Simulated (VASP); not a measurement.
# ZnS in VASP: notebook

Runs on ZnS. Level: PBE+D3(BJ). Tasks: single point, relaxation of the atoms.

All numbers are computed with VASP 6.6.1; they aren't measurements. Logs are shortened: lines on timing, memory, paths and dates and some standing lists are left out, and cuts for length are marked.

### 1 The cell of the first run

The cell holds a slab with vacuum, 4 atoms: a = 3.870 Å, b = 3.870 Å, c = 32.607 Å, α = 90.00°, β = 90.00°, γ = 120.00°.

### 2 Single point, PBE+D3(BJ)

Contents of INCAR:

```
SYSTEM = ZnS
ALGO = Normal
DIPOL = 0.5 0.5 0.500
EDIFF = 1E-6
ENCUT = 520
GGA = PE
IDIPOL = 3
ISIF = 2
ISMEAR = 0
IVDW = 12
LASPH = .True.
LCHARG = .True.
LDIPOL = .True.
LELF = .True.
LREAL = .False.
LVACPOTAV = .True.
LVHAR = .True.
LWAVE = .False.
NBANDS = 26
NELM = 100
PREC = Accurate
SIGMA = 0.02
```

Contents of KPOINTS:

```
k-points
0
Gamma
  6 6 1
  0 0 0
```

Contents of POSCAR:

```
ZnS
1.0
    3.8699331670      0.0000000000      0.0000000000
   -1.9349665835      3.3514604335      0.0000000000
    0.0000000000      0.0000000000     32.6074588699
Zn S
2 2
Direct
    0.3333333333      0.6666666667      0.4383461916
    0.3333333333      0.6666666667      0.5616648840
    0.6666666667      0.3333333333      0.4369824524
    0.6666666667      0.3333333333      0.5630064720
```

Potentials or basis: VASP PAW PBE potentials, release 64 (Zn, S).

On the command line:

```bash
cat potpaw_PBE.64/Zn/POTCAR potpaw_PBE.64/S/POTCAR > POTCAR
mpirun -np 1 vasp_std > vasp.out
```

OUTCAR:

```text
SYSTEM = ZnS
   EDIFF = 1E-6
   ENCUT = 520
   GGA = PE
   ISIF = 2
   ISMEAR = 0
   IVDW = 12
   LASPH = .True.
   LREAL = .False.
   NELM = 100
   PREC = Accurate
 IVDW          = 12

 ion  position               nearest neighbor table
   1  0.333  0.667  0.438-   3 2.23   3 2.23   3 2.23
   2  0.333  0.667  0.562-   4 2.23   4 2.23   4 2.23
   3  0.667  0.333  0.437-   1 2.23   1 2.23   1 2.23
   4  0.667  0.333  0.563-   2 2.23   2 2.23   2 2.23

  LATTYP: Found a hexagonal cell.
 ALAT       =     3.8699331670
 C/A-ratio  =     8.4258454766

  Lattice vectors:

 A1 = (   3.8699331670,   0.0000000000,   0.0000000000)
 A2 = (  -1.9349665835,   3.3514604335,   0.0000000000)
 A3 = (   0.0000000000,   0.0000000000,  32.6074588699)

Analysis of symmetry for initial positions (statically):
=====================================================================
 Subroutine PRICEL returns:
 Original cell was already a primitive cell.

 Routine SETGRP: Setting up the symmetry group for a
 hexagonal supercell.

 Subroutine GETGRP returns: Found  6 space group operations
 (whereof  6 operations were pure point group operations)
 out of a pool of 24 trial point group operations.

The static configuration has the point symmetry C_3v.

Analysis of symmetry for dynamics (positions and initial velocities):
=====================================================================
 Subroutine PRICEL returns:
 Original cell was already a primitive cell.

 Routine SETGRP: Setting up the symmetry group for a
 hexagonal supercell.

 Subroutine GETGRP returns: Found  6 space group operations
 (whereof  6 operations were pure point group operations)
 out of a pool of 24 trial point group operations.

The dynamic configuration has the point symmetry C_3v.

 Subroutine INISYM returns: Found  6 space group operations
 (whereof  6 operations are pure point group operations),
 and found     1 'primitive' translations

----------------------------------------------------------------------------------------

                                     Primitive cell

  volume of cell :     422.9164

  direct lattice vectors                    reciprocal lattice vectors
     3.869933167  0.000000000  0.000000000     0.258402395  0.149188692  0.000000000
    -1.934966584  3.351460433  0.000000000     0.000000000  0.298377385  0.000000000
     0.000000000  0.000000000 32.607458870     0.000000000  0.000000000  0.030667830

  length of vectors
     3.869933167  3.869933167 32.607458870     0.298377385  0.298377385  0.030667830

  position of ions in fractional coordinates (direct lattice)
     0.333333333  0.666666667  0.438346192
     0.333333333  0.666666667  0.561664884
     0.666666667  0.333333333  0.436982452
     0.666666667  0.333333333  0.563006472

  ion indices of the primitive-cell ions
   primitive index   ion index
                 1           1
                 2           2
                 3           3
                 4           4

----------------------------------------------------------------------------------------

 KPOINTS: k-points

Automatic generation of k-mesh.
 Grid dimensions read from file:
 generate k-points for:    6    6    1

 Generating k-lattice:

  Cartesian coordinates                     Fractional coordinates (reciprocal lattice)
     0.043067066  0.024864782  0.000000000     0.166666667  0.000000000  0.000000000
     0.000000000  0.049729564  0.000000000     0.000000000  0.166666667  0.000000000
     0.000000000  0.000000000  0.030667830     0.000000000  0.000000000  1.000000000

  Length of vectors
     0.049729564  0.049729564  0.030667830

  Shift w.r.t. Gamma in fractional coordinates (k-lattice)
     0.000000000  0.000000000  0.000000000

 Subroutine IBZKPT returns following result:
 ===========================================

 Found      7 irreducible k-points:

 Following reciprocal coordinates:
            Coordinates               Weight
  0.000000  0.000000  0.000000      1.000000
  0.166667  0.000000  0.000000      6.000000
  0.333333  0.000000  0.000000      6.000000
  0.500000  0.000000  0.000000      3.000000
  0.166667  0.166667  0.000000      6.000000
  0.333333  0.166667  0.000000     12.000000
  0.333333  0.333333  0.000000      2.000000
   k-points           NKPTS =      7   k-points in BZ     NKDIM =      7   number of bands    NBANDS=     26
   number of dos      NEDOS =    301   number of ions     NIONS =      4
   total plane-waves  NPLWV = 225000
   dimension x,y,z NGX =    30 NGY =   30 NGZ =  250
   dimension x,y,z NGXF=    60 NGYF=   60 NGZF=  500
   ions per type =               2   2
   NGX,Y,Z   is equivalent  to a cutoff of  12.89, 12.89, 12.75 a.u.
   NGXF,Y,Z  is equivalent  to a cutoff of  25.78, 25.78, 25.49 a.u.
 SYSTEM =  ZnS
   PREC   = accura    normal or accurate (medium, high low for compatibility)
   ISTART =      0    job   : 0-new  1-cont  2-samecut
   ICHARG =      2    charge: 1-file 2-atom 10-const
   ISPIN  =      1    spin polarized calculation?
   LNONCOLLINEAR =      F non collinear calculations
   LSORBIT =      F    spin-orbit coupling
   LASPH  =      T    aspherical Exc in radial PAW
   ENCUT  =  520.0 eV  38.22 Ry    6.18 a.u.   7.20  7.20 60.63*2*pi/ulx,y,z
   NELM   =    100;   NELMIN=  2; NELMDL= -5     # of ELM steps
   EDIFF  = 0.1E-05   stopping-criterion for ELM
   LREAL  =      F    real-space projection
   EDIFFG = 0.1E-04   stopping-criterion for IOM
   NSW    =      0    number of steps for IOM
   IBRION =     -1    ionic relax: 0-MD 1-quasi-New 2-CG
   NFREE  =      0    steps in history (QN), initial steepest desc. (CG)
   ISIF   =      2    stress and relaxation
   ISYM   =      2    0-nonsym 1-usesym 2-fastsym
   POTIM  = 0.5000    time-step for ionic-motion
   TEBEG  =    0.0;   TEEND  =   0.0 temperature during run
   PSTRESS=    0.0 pullay stress
   NELECT =      36.0000    total number of electrons
   NUPDOWN=      -1.0000    fix difference up-down
   EMIN   =  10.00;   EMAX   =-10.00  energy-range for DOS
   EFERMI =   0.00;   METHOD = LEGACY
   ISMEAR =     0;   SIGMA  =   0.02  broadening in eV -4-tet -1-fermi 0-gaus
   EFERMI_NEDOS =   21; number of points for ismear=-14 and -15
   IALGO  =     38    algorithm
   IMIX   =      4    mixing-type and parameters
     AMIX     =   0.40;   BMIX     =  1.00
     AMIX_MAG =   1.60;   BMIX_MAG =  1.00
  volume/ion in A,a.u.               =     105.73       713.50
  Fermi-wavevector in a.u.,A,eV,Ry     =   0.720152  1.360890  7.056238  0.518619
  Thomas-Fermi vector in A             =   1.809531
   LORBIT       =      0    0 simple, 1 ext, 2 COOP (PROOUT), +10 PAW based schemes
   GGA     = PE    functional components
   LHFCALC =     F    Hartree Fock is set to
   AEXX    =    0.0000 exact exchange contribution
   IVDW    =    12    specifies the selected vdW correction
   LEPSILON=     F    determine dielectric tensor
   LRPA    =     F    only Hartree local field effects (RPA)
 non-spin polarized calculation
 Gauss-broadening in eV      SIGMA  =   0.02
  energy-cutoff  :      520.00
  volume of cell :      422.92
 maximum number of plane-waves:     11445
 NGX is ok and might be reduce to    30
   NGX = 15   NGY = 15   NGZ =121

 number of electron      36.0000003 magnetization

 dipolmoment           0.000000      0.000000     -0.000156 electrons x Angstroem

 Free energy of the ion-electron system (eV)
  ---------------------------------------------------
  ext. energy  EPLUGINS =         0.00000000
  ---------------------------------------------------
  free energy    TOTEN  =       -12.74371314 eV

  energy without entropy =      -12.74371314  energy(sigma->0) =      -12.74371314

 E-fermi :  -4.4143     XC(G=0):  -2.2892

 val. band max:       -4.5285932685   @ k =   0.3333   0.3333   0.0000
 cond. band min:      -2.3092234523   @ k =   0.0000   0.0000   0.0000
 fundamental gap:      2.2193698162
 Fermi energy:        -4.4142632902

 k-point     1 :       0.0000    0.0000    0.0000
  band No.  band energies     occupation
      1     -16.8492      2.00000
      2     -16.7831      2.00000
      3     -10.9410      2.00000
      4     -10.9410      2.00000
      5     -10.9365      2.00000
      6     -10.9365      2.00000
[... 18 lines left out ...]
     25       1.9778      0.00000
     26       2.1336      0.00000

 k-point     2 :       0.1667    0.0000    0.0000
  band No.  band energies     occupation
      1     -16.6882      2.00000
      2     -16.6249      2.00000
      3     -10.9400      2.00000
      4     -10.9342      2.00000
      5     -10.8613      2.00000
      6     -10.8572      2.00000
[... 18 lines left out ...]
     25       2.0579      0.00000
     26       2.2223      0.00000

 k-point     3 :       0.3333    0.0000    0.0000
  band No.  band energies     occupation
      1     -16.3306      2.00000
      2     -16.2746      2.00000
      3     -10.8563      2.00000
      4     -10.8484      2.00000
      5     -10.6835      2.00000
      6     -10.6805      2.00000
[... 18 lines left out ...]
     25       2.9348      0.00000
     26       3.3720      0.00000

 k-point     4 :       0.5000    0.0000    0.0000
  band No.  band energies     occupation
      1     -16.1292      2.00000
      2     -16.0782      2.00000
      3     -10.7131      2.00000
      4     -10.7049      2.00000
      5     -10.5827      2.00000
      6     -10.5805      2.00000
[... 18 lines left out ...]
     25       4.0283      0.00000
     26       4.4147      0.00000

 k-point     5 :       0.1667    0.1667    0.0000
  band No.  band energies     occupation
      1     -16.4261      2.00000
      2     -16.3680      2.00000
      3     -10.9083      2.00000
      4     -10.9014      2.00000
      5     -10.7154      2.00000
      6     -10.7118      2.00000
[... 18 lines left out ...]
     25       2.3720      0.00000
     26       2.6254      0.00000

 k-point     6 :       0.3333    0.1667    0.0000
  band No.  band energies     occupation
      1     -16.1342      2.00000
      2     -16.0829      2.00000
      3     -10.7814      2.00000
      4     -10.7756      2.00000
      5     -10.5504      2.00000
      6     -10.5477      2.00000
[... 18 lines left out ...]
     25       3.5592      0.00000
     26       3.9880      0.00000

 k-point     7 :       0.3333    0.3333    0.0000
  band No.  band energies     occupation
      1     -16.0337      2.00000
      2     -15.9849      2.00000
      3     -10.7289      2.00000
      4     -10.7245      2.00000
      5     -10.5197      2.00000
      6     -10.5181      2.00000
[... 18 lines left out ...]
     25       3.9657      0.00000
     26       4.2203      0.00000

------------------------ aborting loop because EDIFF is reached ----------------------------------------

 Edisp (eV)   -0.68095

 E8    (eV) :    -0.2758

  FORCE on cell =-STRESS in cart. coord.  units (eV):
  Direction    XX          YY          ZZ          XY          YZ          ZX
  --------------------------------------------------------------------------------------
  -------------------------------------------------------------------------------------
  Total      -0.10894    -0.10894    -0.01339     0.00000    -0.00000    -0.00000
  in kB      -0.41273    -0.41273    -0.05071     0.00000    -0.00000    -0.00000
  external pressure =       -0.29 kB  Pullay stress =        0.00 kB

 VOLUME and BASIS-vectors are now :
 -----------------------------------------------------------------------------
  energy-cutoff  :      520.00
  volume of cell :      422.92
      direct lattice vectors                 reciprocal lattice vectors
     3.869933167  0.000000000  0.000000000     0.258402395  0.149188692  0.000000000
    -1.934966584  3.351460433  0.000000000     0.000000000  0.298377385  0.000000000
     0.000000000  0.000000000 32.607458870     0.000000000  0.000000000  0.030667830

 POSITION                                       TOTAL-FORCE (eV/Angst)
 -----------------------------------------------------------------------------------
     -0.00000      2.23431     14.29336        -0.000000     -0.000000     -0.000734
     -0.00000      2.23431     18.31446         0.000000      0.000000      0.000437
      1.93497      1.11715     14.24889         0.000000      0.000000      0.001101
      1.93497      1.11715     18.35821         0.000000      0.000000     -0.000804
 -----------------------------------------------------------------------------------
    total drift:                                0.000004     -0.000002      0.000017

  FREE ENERGIE OF THE ION-ELECTRON SYSTEM (eV)
  ---------------------------------------------------
  free  energy   TOTEN  =       -13.4246629619 eV

  energy  without entropy=      -13.4246629619  energy(sigma->0) =      -13.42466296

 vacuum level on the upper side and lower side of the slab         1.450         1.453
```

It took 3.5 min on 1 thread of AMD EPYC 7R43 (Zen 3), shared host; peak memory 0.47 GiB.

What came out:

```
Free energy                : -13.4247 eV
Band gap on the k mesh     : 2.22 eV, indirect (least direct gap 2.32 eV)
Dispersion energy per atom : -0.170 eV
```

Levels at points of the mesh, in eV from the valence-band top:
| k point | band 15 | band 16 | band 17 | band 18 | band 19 | band 20 | band 21 | band 22 |
| --- | --- | --- | --- | --- | --- | --- | --- | --- |
| (0.00, 0.00, 0.00) | -0.15 | -0.15 | -0.11 | -0.11 | 2.22 | 2.79 | 5.47 | 5.55 |
| (0.50, 0.00, 0.00) | -1.69 | -1.62 | -0.69 | -0.17 | 3.67 | 4.06 | 4.20 | 5.40 |

(Continued in part 2 of 2.)
